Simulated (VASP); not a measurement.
Computed with PBE GGA, VASP's PBE PAW potentials (set 64) (plane waves; VASP).

The input files of a VASP run:

File POSCAR:
```
SiC
1
    0.0000000000     2.2042015498     2.2042015498
    2.2042015498    -0.0000000000     2.2042015498
    2.2042015498     2.2042015498    -0.0000000000
Si C
1 1
Direct
  0.0000000000   0.0000000000   0.0000000000
  0.2500000000   0.2500000000   0.2500000000
```

INCAR:
```
! general
SYSTEM = SiC
PREC   = Accurate
ENCUT  = 520
LREAL  = .FALSE.
LASPH  = .TRUE.

! electronic loop
EDIFF  = 1E-8
NELM   = 100
ALGO   = Normal

! smearing
ISMEAR = 0
SIGMA  = 0.05

! functional
GGA    = PE

! ions
IBRION = 1
NSW    = 30
ISIF   = 2
EDIFFG = -0.001

! output
LWAVE  = .FALSE.
LCHARG = .FALSE.
```

### KPOINTS
```
Automatic mesh
0
Gamma
9 9 9
0 0 0
```

POTCAR, in this order: Si C (PBE.64 set). Program: vasp_std.

Output of the run:

### OSZICAR
```
       N       E                     dE             d eps       ncg     rms          rms(c)
DAV:   1     0.484876298854E+01    0.48488E+01   -0.40741E+03   592   0.834E+02
DAV:   2    -0.164555208880E+02   -0.21304E+02   -0.20349E+02   848   0.109E+02
DAV:   3    -0.168152509765E+02   -0.35973E+00   -0.35973E+00   624   0.176E+01
DAV:   4    -0.168165692271E+02   -0.13183E-02   -0.13183E-02   928   0.116E+00
DAV:   5    -0.168165704747E+02   -0.12476E-05   -0.12476E-05   608   0.177E-02    0.846E+00
DAV:   6    -0.151059644228E+02    0.17106E+01   -0.75408E+00   584   0.154E+01    0.370E+00
DAV:   7    -0.150623428852E+02    0.43622E-01   -0.29991E-01   864   0.395E+00    0.171E+00
DAV:   8    -0.150548775672E+02    0.74653E-02   -0.18247E-02   576   0.124E+00    0.168E-01
DAV:   9    -0.150551690398E+02   -0.29147E-03   -0.86828E-04   880   0.248E-01    0.104E-01
DAV:  10    -0.150552850594E+02   -0.11602E-03   -0.22755E-04   792   0.117E-01    0.222E-02
DAV:  11    -0.150552859504E+02   -0.89095E-06   -0.48995E-05   680   0.425E-02    0.587E-03
DAV:  12    -0.150552860747E+02   -0.12430E-06   -0.19625E-06   664   0.106E-02    0.142E-03
DAV:  13    -0.150552861695E+02   -0.94812E-07   -0.17626E-07   792   0.357E-03    0.115E-03
DAV:  14    -0.150552861660E+02    0.34813E-08   -0.22530E-09   440   0.432E-04
   1 F= -.15055286E+02 E0= -.15055286E+02  d E =-.150553E+02
```

OUTCAR:
```
------------------------ aborting loop because EDIFF is reached ----------------------------------------
  FORCE on cell =-STRESS in cart. coord.  units (eV):
  Direction    XX          YY          ZZ          XY          YZ          ZX
  --------------------------------------------------------------------------------------
  Total       -0.5406775     -0.5406775     -0.5406775     -0.0000000      0.0000000      0.0000000
  in kB      -40.4450123    -40.4450123    -40.4450123     -0.0000000      0.0000000      0.0000000
  external PRESSURE =     -40.4450123 kB  Pullay stress =       0.0000000 kB
  volume of cell :       21.42
      direct lattice vectors                 reciprocal lattice vectors
     0.000000000  2.204201550  2.204201550    -0.226839510  0.226839510  0.226839510
     2.204201550  0.000000000  2.204201550     0.226839510 -0.226839510  0.226839510
     2.204201550  2.204201550  0.000000000     0.226839510  0.226839510 -0.226839510
  FREE ENERGIE OF THE ION-ELECTRON SYSTEM (eV)
  ---------------------------------------------------
  free  energy   TOTEN  =       -15.0552861660 eV

  energy  without entropy=      -15.0552861660  energy(sigma->0) =      -15.05528617

 reached required accuracy - stopping structural energy minimisation
```
(Selected blocks of OUTCAR.)

The compound is SiC in the zinc blende structure. This cell is one point of a volume scan, at 1.02 of the reference volume.
